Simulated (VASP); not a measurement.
# Y2Si2Rh (P-3m1) in VASP: single point with PBEsol

Aim: the single point of Y2Si2Rh with PBEsol.

Program: VASP 6.6.1. These are calculated values, not measurements. Logs are shortened: lines on timing, memory, paths and dates and some standing lists are left out, and cuts for length are marked.

## Step 1: The cell of the first run

The structure is trigonal, space group P-3m1 (No. 164). Conventional cell: a = 3.977 Å, b = 3.977 Å, c = 7.690 Å, α = 90.00°, β = 90.00°, γ = 120.00°. Y (site symmetry 3m) has 4 Si at 2.84 to 3.16 Å and 3 Rh at 3.34 Å and 3 Y at 3.66 Å within 3.7 Å. Si (site symmetry 3m) has 3 Rh at 2.41 Å and 3 Si at 2.73 Å and 4 Y at 2.84 to 3.16 Å within 3.2 Å. Within 3.2 Å of Rh (site symmetry -3m) lie 6 Si at 2.41 Å.

## Step 2: Single point, PBEsol

The input, INCAR:

```
SYSTEM = Y2Si2Rh
ALGO = Fast
EDIFF = 1E-6
ENCUT = 520
GGA = PS
ISIF = 2
ISMEAR = 0
LASPH = .TRUE.
LCHARG = .TRUE.
LELF = .TRUE.
LREAL = .FALSE.
LVHAR = .TRUE.
LWAVE = .FALSE.
NBANDS = 30
NELM = 100
PREC = Accurate
SIGMA = 0.1
```

The input, KPOINTS:

```
k-points
0
G
  12 12 6
  0 0 0
```

The input, POSCAR:

```
Y2Si2Rh
1.0
    3.9767602346      0.0000000000      0.0000000000
   -1.9883801173      3.4439753880      0.0000000000
    0.0000000000      0.0000000000      7.6904825223
Y Si Rh
2 2 1
Direct
    0.3333333333      0.6666666667      0.3146706334
    0.6666666667      0.3333333333      0.6853293666
    0.3333333333      0.6666666667      0.9035506506
    0.6666666667      0.3333333333      0.0964493494
    0.0000000000      0.0000000000      0.0000000000
```

Potentials or basis: VASP PAW PBE potentials, release 64 (Y_sv, Si, Rh_pv).

On the command line:

```bash
$ cat potpaw_PBE.64/Y_sv/POTCAR potpaw_PBE.64/Si/POTCAR potpaw_PBE.64/Rh_pv/POTCAR > POTCAR
$ mpirun -np 1 vasp_std > vasp.out
```

OUTCAR:

```text
SYSTEM = Y2Si2Rh
   EDIFF = 1E-6
   ENCUT = 520
   GGA = PS
   ISIF = 2
   ISMEAR = 0
   LASPH = .TRUE.
   LREAL = .FALSE.
   NELM = 100
   PREC = Accurate

 ion  position               nearest neighbor table
   1  0.333  0.667  0.315-   4 2.84   4 2.84   4 2.84   3 3.16   5 3.34   5 3.34   5 3.34   2 3.66
                             2 3.66   2 3.66
   2  0.667  0.333  0.685-   3 2.84   3 2.84   3 2.84   4 3.16   5 3.34   5 3.34   5 3.34   1 3.66
                             1 3.66   1 3.66
   3  0.333  0.667  0.904-   5 2.41   5 2.41   5 2.41   4 2.73   4 2.73   4 2.73   2 2.84   2 2.84
                             2 2.84   1 3.16
   4  0.667  0.333  0.096-   5 2.41   5 2.41   5 2.41   3 2.73   3 2.73   3 2.73   1 2.84   1 2.84
                             1 2.84   2 3.16
   5  0.000  0.000  0.000-   3 2.41   4 2.41   4 2.41   3 2.41   4 2.41   3 2.41   1 3.34   2 3.34
                             1 3.34   2 3.34   2 3.34   1 3.34

  LATTYP: Found a hexagonal cell.
 ALAT       =     3.9767602346
 C/A-ratio  =     1.9338562218

  Lattice vectors:

 A1 = (   3.9767602346,   0.0000000000,   0.0000000000)
 A2 = (  -1.9883801173,   3.4439753880,   0.0000000000)
 A3 = (   0.0000000000,   0.0000000000,   7.6904825223)

Analysis of symmetry for initial positions (statically):
=====================================================================
 Subroutine PRICEL returns:
 Original cell was already a primitive cell.

 Routine SETGRP: Setting up the symmetry group for a
 hexagonal supercell.

 Subroutine GETGRP returns: Found 12 space group operations
 (whereof 12 operations were pure point group operations)
 out of a pool of 24 trial point group operations.

The static configuration has the point symmetry D_3d.

Analysis of symmetry for dynamics (positions and initial velocities):
=====================================================================
 Subroutine PRICEL returns:
 Original cell was already a primitive cell.

 Routine SETGRP: Setting up the symmetry group for a
 hexagonal supercell.

 Subroutine GETGRP returns: Found 12 space group operations
 (whereof 12 operations were pure point group operations)
 out of a pool of 24 trial point group operations.

The dynamic configuration has the point symmetry D_3d.

 Subroutine INISYM returns: Found 12 space group operations
 (whereof 12 operations are pure point group operations),
 and found     1 'primitive' translations

----------------------------------------------------------------------------------------

                                     Primitive cell

  volume of cell :     105.3278

  direct lattice vectors                    reciprocal lattice vectors
     3.976760235  0.000000000  0.000000000     0.251460974  0.145181061  0.000000000
    -1.988380117  3.443975388  0.000000000     0.000000000  0.290362121  0.000000000
     0.000000000  0.000000000  7.690482522     0.000000000  0.000000000  0.130030853

  length of vectors
     3.976760235  3.976760235  7.690482522     0.290362121  0.290362121  0.130030853

  position of ions in fractional coordinates (direct lattice)
     0.333333333  0.666666667  0.314670633
     0.666666667  0.333333333  0.685329367
     0.333333333  0.666666667  0.903550651
     0.666666667  0.333333333  0.096449349
     0.000000000  0.000000000  0.000000000

  ion indices of the primitive-cell ions
   primitive index   ion index
                 1           1
                 2           2
                 3           3
                 4           4
                 5           5

----------------------------------------------------------------------------------------

 KPOINTS: k-points

Automatic generation of k-mesh.
 Grid dimensions read from file:
 generate k-points for:   12   12    6

 Generating k-lattice:

  Cartesian coordinates                     Fractional coordinates (reciprocal lattice)
     0.020955081  0.012098422  0.000000000     0.083333333  0.000000000  0.000000000
     0.000000000  0.024196843  0.000000000     0.000000000  0.083333333  0.000000000
     0.000000000  0.000000000  0.021671809     0.000000000  0.000000000  0.166666667

  Length of vectors
     0.024196843  0.024196843  0.021671809

  Shift w.r.t. Gamma in fractional coordinates (k-lattice)
     0.000000000  0.000000000  0.000000000

 Subroutine IBZKPT returns following result:
 ===========================================

 Found    100 irreducible k-points:

 Following reciprocal coordinates:
            Coordinates               Weight
  0.000000  0.000000  0.000000      1.000000
  0.083333  0.000000  0.000000      6.000000
  0.166667  0.000000  0.000000      6.000000
  0.250000  0.000000  0.000000      6.000000
  0.333333  0.000000  0.000000      6.000000
  0.416667  0.000000  0.000000      6.000000
[... 16 lines left out ...]
  0.166667  0.000000  0.166667      6.000000
  0.000000  0.166667  0.166667      6.000000
 [... further k-points ...]
   k-points           NKPTS =    100   k-points in BZ     NKDIM =    100   number of bands    NBANDS=     30
   number of dos      NEDOS =    301   number of ions     NIONS =      5
   total plane-waves  NPLWV =  54000
   dimension x,y,z NGX =    30 NGY =   30 NGZ =   60
   dimension x,y,z NGXF=    60 NGYF=   60 NGZF=  120
   ions per type =               2   2   1
   NGX,Y,Z   is equivalent  to a cutoff of  12.54, 12.54, 12.97 a.u.
   NGXF,Y,Z  is equivalent  to a cutoff of  25.08, 25.08, 25.94 a.u.
 SYSTEM =  Y2Si2Rh
   PREC   = accura    normal or accurate (medium, high low for compatibility)
   ISTART =      0    job   : 0-new  1-cont  2-samecut
   ICHARG =      2    charge: 1-file 2-atom 10-const
   ISPIN  =      1    spin polarized calculation?
   LNONCOLLINEAR =      F non collinear calculations
   LSORBIT =      F    spin-orbit coupling
   LASPH  =      T    aspherical Exc in radial PAW
   ENCUT  =  520.0 eV  38.22 Ry    6.18 a.u.   7.39  7.39 14.30*2*pi/ulx,y,z
   NELM   =    100;   NELMIN=  2; NELMDL= -5     # of ELM steps
   EDIFF  = 0.1E-05   stopping-criterion for ELM
   LREAL  =      F    real-space projection
   EDIFFG = 0.1E-04   stopping-criterion for IOM
   NSW    =      0    number of steps for IOM
   IBRION =     -1    ionic relax: 0-MD 1-quasi-New 2-CG
   NFREE  =      0    steps in history (QN), initial steepest desc. (CG)
   ISIF   =      2    stress and relaxation
   ISYM   =      2    0-nonsym 1-usesym 2-fastsym
   POTIM  = 0.5000    time-step for ionic-motion
   TEBEG  =    0.0;   TEEND  =   0.0 temperature during run
   PSTRESS=    0.0 pullay stress
   NELECT =      45.0000    total number of electrons
   NUPDOWN=      -1.0000    fix difference up-down
   EMIN   =  10.00;   EMAX   =-10.00  energy-range for DOS
   EFERMI =   0.00;   METHOD = LEGACY
   ISMEAR =     0;   SIGMA  =   0.10  broadening in eV -4-tet -1-fermi 0-gaus
   EFERMI_NEDOS =   21; number of points for ismear=-14 and -15
   IALGO  =     68    algorithm
   IMIX   =      4    mixing-type and parameters
     AMIX     =   0.40;   BMIX     =  1.00
     AMIX_MAG =   1.60;   BMIX_MAG =  1.00
  volume/ion in A,a.u.               =      21.07       142.16
  Fermi-wavevector in a.u.,A,eV,Ry     =   1.233004  2.330041 20.684938  1.520300
  Thomas-Fermi vector in A             =   2.367752
   LORBIT       =      0    0 simple, 1 ext, 2 COOP (PROOUT), +10 PAW based schemes
   GGA     = PS    functional components
   LHFCALC =     F    Hartree Fock is set to
   AEXX    =    0.0000 exact exchange contribution
   IVDW    =     0    specifies the selected vdW correction
   LEPSILON=     F    determine dielectric tensor
   LRPA    =     F    only Hartree local field effects (RPA)
 non-spin polarized calculation
 RMM-DIIS sequential band-by-band and
 Gauss-broadening in eV      SIGMA  =   0.10
  energy-cutoff  :      520.00
  volume of cell :      105.33
 maximum number of plane-waves:      2879
 NGX is ok and might be reduce to    30
   NGX = 15   NGY = 15   NGZ = 29

 number of electron      45.0000009 magnetization

 Free energy of the ion-electron system (eV)
  ---------------------------------------------------
  ext. energy  EPLUGINS =         0.00000000
  ---------------------------------------------------
  free energy    TOTEN  =       -37.28260529 eV

  energy without entropy =      -37.26552028  energy(sigma->0) =      -37.27406278

 E-fermi :   5.8137     XC(G=0): -10.6174

 val. band max:        5.8111336266   @ k =   0.0833   0.0833   0.1667
 cond. band min:       5.8262932141   @ k =   0.0833   0.0000   0.1667
 fundamental gap:      0.0151595875
 Fermi energy:         5.8136740007

 k-point     1 :       0.0000    0.0000    0.0000
  band No.  band energies     occupation
      1     -40.8728      2.00000
      2     -40.8728      2.00000
      3     -40.5571      2.00000
      4     -36.5761      2.00000
      5     -36.5509      2.00000
      6     -16.8147      2.00000
[... 22 lines left out ...]
     29       8.2212      0.00000
     30       8.2212      0.00000

 k-point     2 :       0.0833    0.0000    0.0000
  band No.  band energies     occupation
      1     -40.8734      2.00000
      2     -40.8729      2.00000
      3     -40.5571      2.00000
      4     -36.5749      2.00000
      5     -36.5505      2.00000
      6     -16.8095      2.00000
[... 22 lines left out ...]
     29       8.6722      0.00000
     30       8.7264      0.00000

 k-point     3 :       0.1667    0.0000    0.0000
  band No.  band energies     occupation
      1     -40.8750      2.00000
      2     -40.8733      2.00000
      3     -40.5568      2.00000
      4     -36.5716      2.00000
      5     -36.5495      2.00000
      6     -16.7949      2.00000
[... 22 lines left out ...]
     29       9.0164      0.00000
     30       9.2830      0.00000

 k-point     4 :       0.2500    0.0000    0.0000
  band No.  band energies     occupation
      1     -40.8773      2.00000
      2     -40.8739      2.00000
      3     -40.5565      2.00000
      4     -36.5669      2.00000
      5     -36.5483      2.00000
      6     -16.7748      2.00000
[... 22 lines left out ...]
     29       9.2501      0.00000
     30       9.8416      0.00000

 k-point     5 :       0.3333    0.0000    0.0000
  band No.  band energies     occupation
      1     -40.8796      2.00000
      2     -40.8744      2.00000
      3     -40.5563      2.00000
      4     -36.5618      2.00000
      5     -36.5475      2.00000
      6     -16.7555      2.00000
[... 22 lines left out ...]
     29       9.4880      0.00000
     30       9.9286      0.00000
[... 526 lines left out ...]
     29       8.4970      0.00000
     30       9.1591      0.00000

 k-point    22 :       0.0000    0.0833    0.1667
  band No.  band energies     occupation
      1     -40.8734      2.00000
      2     -40.8729      2.00000
      3     -40.5570      2.00000
      4     -36.5748      2.00000
      5     -36.5506      2.00000
      6     -16.8049      2.00000
[... 22 lines left out ...]
     29       8.4555      0.00000
     30       9.1734      0.00000

 k-point    23 :       0.1667    0.0000    0.1667
  band No.  band energies     occupation
      1     -40.8750      2.00000
      2     -40.8733      2.00000
      3     -40.5568      2.00000
      4     -36.5715      2.00000
      5     -36.5496      2.00000
      6     -16.7909      2.00000
[... 22 lines left out ...]
     29       8.8578      0.00000
     30       9.4967      0.00000

 k-point    24 :       0.0000    0.1667    0.1667
  band No.  band energies     occupation
      1     -40.8750      2.00000
      2     -40.8733      2.00000
      3     -40.5568      2.00000
      4     -36.5715      2.00000
      5     -36.5496      2.00000
      6     -16.7913      2.00000
[... 22 lines left out ...]
     29       8.6096      0.00000
     30       9.2635      0.00000

 [... further k-points ...]

------------------------ aborting loop because EDIFF is reached ----------------------------------------

  FORCE on cell =-STRESS in cart. coord.  units (eV):
  Direction    XX          YY          ZZ          XY          YZ          ZX
  --------------------------------------------------------------------------------------
  -------------------------------------------------------------------------------------
  Total        0.0512042      0.0512042      0.0059212      0.0000000      0.0000000      0.0000000
  in kB        0.7788854      0.7788854      0.0900701      0.0000000      0.0000000      0.0000000
  external PRESSURE =       0.5492803 kB  Pullay stress =       0.0000000 kB

 VOLUME and BASIS-vectors are now :
 -----------------------------------------------------------------------------
  energy-cutoff  :      520.00
  volume of cell :      105.33
      direct lattice vectors                 reciprocal lattice vectors
     3.976760235  0.000000000  0.000000000     0.251460974  0.145181061  0.000000000
    -1.988380117  3.443975388  0.000000000     0.000000000  0.290362121  0.000000000
     0.000000000  0.000000000  7.690482522     0.000000000  0.000000000  0.130030853

 POSITION                                       TOTAL-FORCE (eV/Angst)
 -----------------------------------------------------------------------------------
     -0.00000      2.29598      2.41997        -0.000000      0.000000     -0.002729
      1.98838      1.14799      5.27051         0.000000     -0.000000      0.002729
     -0.00000      2.29598      6.94874         0.000000      0.000000      0.002622
      1.98838      1.14799      0.74174         0.000000     -0.000000     -0.002622
      0.00000      0.00000      0.00000        -0.000000      0.000000      0.000000
 -----------------------------------------------------------------------------------
    total drift:                                0.000000      0.000000      0.000000

  FREE ENERGIE OF THE ION-ELECTRON SYSTEM (eV)
  ---------------------------------------------------
  free  energy   TOTEN  =       -37.2826052944 eV

  energy  without entropy=      -37.2655202753  energy(sigma->0) =      -37.27406278
```

It took 19 min on 1 thread of Intel Xeon 8259CL, shared host; peak memory 0.48 GiB.

What came out:

```
Free energy : -37.2826 eV
Pressure    : 0.1 GPa
```

Forces on the atoms (eV/Å):
```
Y    0.000  0.000 -0.003
Y    0.000  0.000  0.003
Si   0.000  0.000  0.003
Si   0.000  0.000 -0.003
Rh   0.000  0.000  0.000
```

Caveat: the PAW data sets were made with another functional, which shifts forces and pressure a little.
